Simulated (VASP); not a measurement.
# MoI (P4/mmm) in VASP: further runs, part 2 of 2

VASP 6.6.1. The steps go on from the part before.

## (3) Relaxation of cell and atoms, PBE+D4

Contents of INCAR:

```
ALGO = Normal ; EDIFF = 1E-6
EDIFFG = -0.005 ; ENCUT = 600
GGA = PE ; IBRION = 2
ISIF = 3 ; ISMEAR = -1
IVDW = 13 ; LASPH = True
LCHARG = False ; LREAL = False
LWAVE = False ; NELM = 100
NSW = 40 ; PREC = Accurate
SIGMA = 0.05
```

Contents of KPOINTS:

```
k-points
0
Gamma
  7 7 5
```

Contents of POSCAR:

```
MoI
1.0
    3.6232628200      0.0000000000      0.0000000000
    0.0000000000      3.6232628200      0.0000000000
    0.0000000000      0.0000000000      5.0420814100
Mo I
1 1
Direct
    0.5000000000      0.5000000000      0.5000000000
    0.0000000000      0.0000000000      0.5000000000
```

Potentials or basis: VASP PAW PBE potentials, release 64 (Mo_sv, I).

Run with:

```
$ cat potpaw_PBE.64/Mo_sv/POTCAR potpaw_PBE.64/I/POTCAR > POTCAR
$ mpirun -np 1 vasp_std > vasp.out
```

OUTCAR:

```text
EDIFF = 1E-6
   EDIFFG = -0.005
   ENCUT = 600
   GGA = PE
   IBRION = 2
   ISIF = 3
   ISMEAR = -1
   IVDW = 13
   LASPH = True
   LREAL = False
   NELM = 100
   NSW = 40
   PREC = Accurate

 ion  position               nearest neighbor table
   1  0.500  0.500  0.500-   2 2.56   2 2.56   2 2.56   2 2.56
   2  0.000  0.000  0.500-   1 2.56   1 2.56   1 2.56   1 2.56

  LATTYP: Found a simple tetragonal cell.
 ALAT       =     3.6232628200
 C/A-ratio  =     1.3915858883

  Lattice vectors:

 A1 = (   3.6232628200,   0.0000000000,   0.0000000000)
 A2 = (   0.0000000000,   3.6232628200,   0.0000000000)
 A3 = (   0.0000000000,   0.0000000000,   5.0420814100)

Analysis of symmetry for initial positions (statically):
=====================================================================
 Subroutine PRICEL returns:
 Original cell was already a primitive cell.

 Routine SETGRP: Setting up the symmetry group for a
 simple tetragonal supercell.

 Subroutine GETGRP returns: Found 16 space group operations
 (whereof 16 operations were pure point group operations)
 out of a pool of 16 trial point group operations.

The static configuration has the point symmetry D_4h.

Analysis of symmetry for dynamics (positions and initial velocities):
=====================================================================
 Subroutine PRICEL returns:
 Original cell was already a primitive cell.

 Routine SETGRP: Setting up the symmetry group for a
 simple tetragonal supercell.

 Subroutine GETGRP returns: Found 16 space group operations
 (whereof 16 operations were pure point group operations)
 out of a pool of 16 trial point group operations.

The dynamic configuration has the point symmetry D_4h.

 Subroutine INISYM returns: Found 16 space group operations
 (whereof 16 operations are pure point group operations),
 and found     1 'primitive' translations

----------------------------------------------------------------------------------------

                                     Primitive cell

  volume of cell :      66.1926

  direct lattice vectors                    reciprocal lattice vectors
     3.623262820  0.000000000  0.000000000     0.275994332  0.000000000  0.000000000
     0.000000000  3.623262820  0.000000000     0.000000000  0.275994332  0.000000000
     0.000000000  0.000000000  5.042081410     0.000000000  0.000000000  0.198330792

  length of vectors
     3.623262820  3.623262820  5.042081410     0.275994332  0.275994332  0.198330792

  position of ions in fractional coordinates (direct lattice)
     0.500000000  0.500000000  0.500000000
     0.000000000  0.000000000  0.500000000

  ion indices of the primitive-cell ions
   primitive index   ion index
                 1           1
                 2           2

----------------------------------------------------------------------------------------

 KPOINTS: k-points

Automatic generation of k-mesh.
 Grid dimensions read from file:
 generate k-points for:    7    7    5

 Generating k-lattice:

  Cartesian coordinates                     Fractional coordinates (reciprocal lattice)
     0.039427762  0.000000000  0.000000000     0.142857143  0.000000000  0.000000000
     0.000000000  0.039427762  0.000000000     0.000000000  0.142857143  0.000000000
     0.000000000  0.000000000  0.039666158     0.000000000  0.000000000  0.200000000

  Length of vectors
     0.039427762  0.039427762  0.039666158

  Shift w.r.t. Gamma in fractional coordinates (k-lattice)
     0.000000000  0.000000000  0.000000000

 Subroutine IBZKPT returns following result:
 ===========================================

 Found     30 irreducible k-points:

 Following reciprocal coordinates:
            Coordinates               Weight
  0.000000  0.000000  0.000000      1.000000
  0.142857  0.000000  0.000000      4.000000
  0.285714  0.000000  0.000000      4.000000
  0.428571  0.000000  0.000000      4.000000
  0.142857  0.142857  0.000000      4.000000
  0.285714  0.142857  0.000000      8.000000
[... 16 lines left out ...]
  0.285714  0.000000  0.400000      8.000000
  0.428571  0.000000  0.400000      8.000000
 [... further k-points ...]
   k-points           NKPTS =     30   k-points in BZ     NKDIM =     30   number of bands    NBANDS=     14
   number of dos      NEDOS =    301   number of ions     NIONS =      2
   total plane-waves  NPLWV =  36000
   dimension x,y,z NGX =    30 NGY =   30 NGZ =   40
   dimension x,y,z NGXF=    60 NGYF=   60 NGZF=   80
   ions per type =               1   1
   NGX,Y,Z   is equivalent  to a cutoff of  13.76, 13.76, 13.19 a.u.
   NGXF,Y,Z  is equivalent  to a cutoff of  27.53, 27.53, 26.38 a.u.
 SYSTEM =  unknown system
   PREC   = accura    normal or accurate (medium, high low for compatibility)
   ISTART =      0    job   : 0-new  1-cont  2-samecut
   ICHARG =      2    charge: 1-file 2-atom 10-const
   ISPIN  =      1    spin polarized calculation?
   LNONCOLLINEAR =      F non collinear calculations
   LSORBIT =      F    spin-orbit coupling
   LASPH  =      T    aspherical Exc in radial PAW
   ENCUT  =  600.0 eV  44.10 Ry    6.64 a.u.   7.24  7.24 10.07*2*pi/ulx,y,z
   NELM   =    100;   NELMIN=  2; NELMDL= -5     # of ELM steps
   EDIFF  = 0.1E-05   stopping-criterion for ELM
   LREAL  =      F    real-space projection
   EDIFFG = -.5E-02   stopping-criterion for IOM
   NSW    =     40    number of steps for IOM
   IBRION =      2    ionic relax: 0-MD 1-quasi-New 2-CG
   NFREE  =      1    steps in history (QN), initial steepest desc. (CG)
   ISIF   =      3    stress and relaxation
   ISYM   =      2    0-nonsym 1-usesym 2-fastsym
   POTIM  = 0.5000    time-step for ionic-motion
   TEBEG  =    0.0;   TEEND  =   0.0 temperature during run
   PSTRESS=    0.0 pullay stress
   NELECT =      21.0000    total number of electrons
   NUPDOWN=      -1.0000    fix difference up-down
   EMIN   =  10.00;   EMAX   =-10.00  energy-range for DOS
   EFERMI =   0.00;   METHOD = LEGACY
   ISMEAR =    -1;   SIGMA  =   0.05  broadening in eV -4-tet -1-fermi 0-gaus
   EFERMI_NEDOS =   21; number of points for ismear=-14 and -15
   IALGO  =     38    algorithm
   IMIX   =      4    mixing-type and parameters
     AMIX     =   0.40;   BMIX     =  1.00
     AMIX_MAG =   1.60;   BMIX_MAG =  1.00
  volume/ion in A,a.u.               =      33.10       223.34
  Fermi-wavevector in a.u.,A,eV,Ry     =   1.116550  2.109973 16.962157  1.246683
  Thomas-Fermi vector in A             =   2.253165
   LORBIT       =      0    0 simple, 1 ext, 2 COOP (PROOUT), +10 PAW based schemes
   GGA     = PE    functional components
   LHFCALC =     F    Hartree Fock is set to
   AEXX    =    0.0000 exact exchange contribution
   IVDW    =    13    specifies the selected vdW correction
   LEPSILON=     F    determine dielectric tensor
   LRPA    =     F    only Hartree local field effects (RPA)
 conjugate gradient relaxation of ions
 non-spin polarized calculation
  energy-cutoff  :      600.00
  volume of cell :       66.19
 maximum number of plane-waves:      2219
 NGX is ok and might be reduce to    30
   NGX = 15   NGY = 15   NGZ = 21

--------------------------------------- Ionic step        1  -------------------------------------------

 number of electron      21.0000000 magnetization

 Free energy of the ion-electron system (eV)
  ---------------------------------------------------
  ext. energy  EPLUGINS =         0.00000000
  ---------------------------------------------------
  free energy    TOTEN  =        -7.86229461 eV

  energy without entropy =       -7.80268462  energy(sigma->0) =       -7.83248961

------------------------ aborting loop because EDIFF is reached ----------------------------------------

  DFT-D4 for vdW energy calculation

  Edisp (eV):   -0.69814
[... 1347 lines left out ...]
      3     -23.0005      2.00000
      4     -22.7609      2.00000
      5      -2.2524      2.00000
      6       4.0950      2.00000
      7       4.6314      2.00000
      8       6.3070      2.00000
      9      10.8758      2.00000
     10      11.3478      2.00000
     11      11.9754      1.38183
     12      12.3029      0.00638
     13      16.4805      0.00000
     14      16.7367      0.00000

 [... further k-points ...]

[... ionic steps 4 to 15 ...]

--------------------------------------- Ionic step       16  -------------------------------------------

 number of electron      20.9999995 magnetization

------------------------ aborting loop because EDIFF is reached ----------------------------------------
[... 75 lines left out ...]
--------------------------------------- Ionic step       18  -------------------------------------------

 number of electron      20.9999997 magnetization

 Free energy of the ion-electron system (eV)
  ---------------------------------------------------
  ext. energy  EPLUGINS =         0.00000000
  ---------------------------------------------------
  free energy    TOTEN  =        -9.24722139 eV

  energy without entropy =       -9.21685669  energy(sigma->0) =       -9.23203904

 E-fermi :   9.6655     XC(G=0): -11.0400

 val. band max:        9.6538232123   @ k =   0.4286   0.1429   0.2000
 cond. band min:       9.7102662629   @ k =   0.4286   0.2857   0.2000
 fundamental gap:      0.0564430506
 Fermi energy:         9.6655250282
[... 441 lines left out ...]
  FREE ENERGIE OF THE ION-ELECTRON SYSTEM (eV)
  ---------------------------------------------------
  free  energy   TOTEN  =       -10.3277442822 eV

  energy  without entropy=      -10.2973795801  energy(sigma->0) =      -10.31256193

 reached required accuracy - stopping structural energy minimisation
```

Wall time 4.9 min (1 thread of Intel Xeon Platinum 8488C (Sapphire Rapids), shared host); peak memory 0.22 GiB.

Results:

```yaml
Free_energy: -10.3277 eV
Relaxed_volume: 22.96 Å³/atom
Relaxed_cell: a = 3.844 Å, b = 3.844 Å, c = 3.108 Å, α = 90.00°, β = 90.00°, γ = 90.00°
Space_group_after_relaxing_to_0.05_Å: P4/mmm (No. 123)
Energy_gained_by_relaxing: 883.7 meV/atom
Ionic_steps: 18
Pressure_after_relaxing: 0.0 GPa
Band_gap_on_the_k_mesh: none (metal or under the smearing width)
Dispersion_energy_per_atom: -0.540 eV
```

The path:
```csv
step,energy change (eV),largest force (eV/Å),pressure (GPa),volume (Å³)
1,0.0000,0.0000,9.13,66.19
2,0.1475,0.0000,-9.04,84.86
3,-0.4257,0.0000,-1.31,73.91
4,-0.4196,0.0000,-3.81,74.93
5,-0.4269,0.0000,-2.36,74.25
6,-0.4268,0.0000,-1.87,74.08
7,-0.5568,0.0000,-2.71,70.51
8,-1.0987,0.0000,-2.33,60.04
9,-0.7564,0.0000,27.63,38.72
10,-1.2326,0.0000,-5.80,56.89
11,-1.7443,0.0000,-3.53,47.85
12,-1.7358,0.0000,-1.46,46.18
13,-1.7477,0.0000,-2.82,47.25
14,-1.4067,0.0000,20.54,39.24
15,-1.7618,0.0000,-0.20,45.80
16,-1.7619,0.0000,-0.05,45.73
17,-1.7581,0.0000,0.14,46.17
18,-1.7673,0.0000,0.00,45.93
```

Final structure:
```
Mo I
1.0
     3.84435    0.00000    0.00000
     0.00000    3.84435    0.00000
     0.00000    0.00000    3.10777
Mo I
1 1
Cartesian
  1.9222 1.9222 1.5539
  3.8443 0.0000 1.5539
```

Caveat: the volume moved by over 15 % at a fixed basis, so the end points are rough; an odd number of electrons without spin polarisation forces a metal; a magnetic or distorted state may lie lower.

## (4) Relaxation of cell and atoms, PBE+TS

Edit INCAR of step 3 so:

```diff
@@ -4,3 +4,3 @@
 ISIF = 3 ; ISMEAR = -1
-IVDW = 13 ; LASPH = True
+IVDW = 2 ; LASPH = True
 LCHARG = False ; LREAL = False
```

KPOINTS is that of step 3.

POSCAR is that of step 3.

Run with:

```
$ cat potpaw_PBE.64/Mo_sv/POTCAR potpaw_PBE.64/I/POTCAR > POTCAR
$ mpirun -np 1 vasp_std > vasp.out
```

Run time: 5 min. Hardware: 1 thread of Intel Xeon Platinum 8488C (Sapphire Rapids), shared host; peak memory 0.22 GiB.

It converged, with:

- Free energy: -10.3599 eV
- Relaxed volume: 23.31 Å³/atom
- Relaxed cell: a = 3.859 Å, b = 3.859 Å, c = 3.131 Å, α = 90.00°, β = 90.00°, γ = 90.00°
- Space group after relaxing (to 0.05 Å): P4/mmm (No. 123)
- Energy gained by relaxing: 948.4 meV/atom
- Ionic steps: 21
- Pressure after relaxing: 0.0 GPa
- Band gap on the k mesh: none (metal or under the smearing width)
- Hirshfeld charges: Mo -0.03; I +0.03 e
- Dispersion energy per atom: -0.550 eV

The path:
```csv
step,energy change (eV),largest force (eV/Å),pressure (GPa),volume (Å³)
1,0.0000,0.0000,8.83,66.19
2,0.0664,0.0000,-9.09,84.03
3,-0.4210,0.0000,-3.29,73.91
4,-0.4225,0.0000,-2.85,73.47
5,-0.6220,0.0000,-3.89,69.04
6,-1.0937,0.0000,-5.43,60.88
7,-1.7840,0.0000,3.07,44.31
8,-1.8110,0.0000,-4.58,50.19
9,-1.8844,0.0000,-0.81,46.86
10,-1.8866,0.0000,-2.40,48.03
11,-1.8899,0.0000,-1.71,47.50
12,-1.8514,0.0000,5.32,44.44
13,-1.8968,0.0000,0.01,46.61
14,-1.8968,0.0000,0.07,46.58
15,-1.8968,0.0000,0.10,46.56
16,-1.8969,0.0000,-0.04,46.67
17,-1.8969,0.0000,-0.01,46.64
18,-1.8969,0.0000,0.03,46.62
19,-1.8969,0.0000,-0.03,46.66
20,-1.8969,0.0000,-0.07,46.65
21,-1.8969,0.0000,0.01,46.63
```

Final structure:
```
Mo I
1.0
     3.85930    0.00000    0.00000
     0.00000    3.85930    0.00000
     0.00000    0.00000    3.13054
Mo I
1 1
Direct
  0.50000 0.50000 0.50000
  0.00000 0.00000 0.50000
```

Levels at points of the mesh, in eV from the Fermi level:
```
           k point  band 7  band 8  band 9  band 10  band 11  band 12  band 13  band 14
(0.00, 0.00, 0.00)   -4.17   -2.96   -2.34    -1.35    -0.54     0.91     0.91     0.99
```

Caveat: atom-pairwise D2, TS and ULG terms overbind metals; the volume moved by over 15 % at a fixed basis, so the end points are rough; an odd number of electrons without spin polarisation forces a metal; a magnetic or distorted state may lie lower. The run has no spin-orbit coupling, so splittings on I are missing.

## (5) Relaxation of cell and atoms, PBE+TS-HI

Edit INCAR of step 4 so:

```diff
@@ -4,3 +4,3 @@
 ISIF = 3 ; ISMEAR = -1
-IVDW = 2 ; LASPH = True
+IVDW = 21 ; LASPH = True
 LCHARG = False ; LREAL = False
```

KPOINTS is that of step 4.

POSCAR is that of step 4.

Run with:

```
$ cat potpaw_PBE.64/Mo_sv/POTCAR potpaw_PBE.64/I/POTCAR > POTCAR
$ mpirun -np 1 vasp_std > vasp.out
```

It took 15 min on 1 thread of Intel Xeon Platinum 8488C (Sapphire Rapids), shared host; peak memory 0.22 GiB.

The run converged. Its results:

```yaml
Free_energy: -10.4300 eV
Relaxed_volume: 23.15 Å³/atom
Relaxed_cell: a = 3.844 Å, b = 3.844 Å, c = 3.132 Å, α = 90.00°, β = 90.00°, γ = 90.00°
Space_group_after_relaxing_to_0.05_Å: P4/mmm (No. 123)
Energy_gained_by_relaxing: 958.9 meV/atom
Ionic_steps: 16
Pressure_after_relaxing: 0.0 GPa
Band_gap_on_the_k_mesh: none (metal or under the smearing width)
Hirshfeld_charges: Mo -0.01; I +0.01 e
Dispersion_energy_per_atom: -0.588 eV
```

Step by step:
| step | energy change (eV) | largest force (eV/Å) | pressure (GPa) | volume (Å³) |
| --- | --- | --- | --- | --- |
| 1 | 0.0000 | 0.0000 | 8.35 | 66.19 |
| 2 | 0.0783 | 0.0000 | -8.98 | 82.95 |
| 3 | -0.3612 | 0.0000 | -2.96 | 73.33 |
| 4 | -0.3612 | 0.0000 | -2.80 | 73.19 |
| 5 | -0.5621 | 0.0000 | -3.74 | 68.67 |
| 6 | -1.0048 | 0.0000 | -5.11 | 60.97 |
| 7 | -1.9140 | 0.0000 | 0.62 | 45.45 |
| 8 | -1.7600 | 0.0000 | -4.29 | 50.12 |
| 9 | -1.8927 | 0.0000 | -1.62 | 47.17 |
| 10 | -1.9008 | 0.0000 | -0.96 | 46.64 |
| 11 | -1.9288 | 0.0000 | 3.82 | 45.00 |
| 12 | -1.9202 | 0.0000 | 0.20 | 46.17 |
| 13 | -1.9211 | 0.0000 | 0.29 | 46.12 |
| 14 | -1.9215 | 0.0000 | 0.31 | 46.11 |
| 15 | -1.9140 | 0.0000 | -0.31 | 46.50 |
| 16 | -1.9178 | 0.0000 | 0.02 | 46.29 |

Final structure:
```xyz
2
Lattice="3.8443 0.0000 0.0000 0.0000 3.8443 0.0000 0.0000 0.0000 3.1325" Properties=species:S:1:pos:R:3 pbc="T T T"
Mo    1.9222    1.9222    1.5662
I     0.0000    0.0000    1.5662
```

Levels at points of the mesh, in eV from the Fermi level:
| k point | band 7 | band 8 | band 9 | band 10 | band 11 | band 12 | band 13 | band 14 |
| --- | --- | --- | --- | --- | --- | --- | --- | --- |
| (0.00, 0.00, 0.00) | -4.16 | -3.00 | -2.34 | -1.36 | -0.59 | 0.90 | 0.90 | 1.05 |

Caveat: the volume moved by over 15 % at a fixed basis, so the end points are rough; an odd number of electrons without spin polarisation forces a metal; a magnetic or distorted state may lie lower. The run has no spin-orbit coupling, so splittings on I are missing.

## (6) Summary

```tsv
level	gap on the mesh (eV)	pressure (GPa)	relaxed volume (Å³/atom)
PBE+D3(BJ)	none	0.0	22.76
PBE+D4	none	0.0	22.96
PBE+TS	none	0.0	23.31
PBE+TS-HI	none	0.0	23.15
```

Alike in all rows: task relaxation of cell and atoms; potentials or basis VASP PAW PBE potentials, release 64 (Mo_sv, I); no spin polarisation; cell relaxed; k mesh 7 × 7 × 5; cutoff (eV) 600; smearing fermi-dirac 0.05 eV.

Caveats: the volume moved by over 15 % at a fixed basis, so the end points are rough; an odd number of electrons without spin polarisation forces a metal; a magnetic or distorted state may lie lower; atom-pairwise D2, TS and ULG terms overbind metals (some runs).

Absolute energies hang on the potentials; compare differences alone.
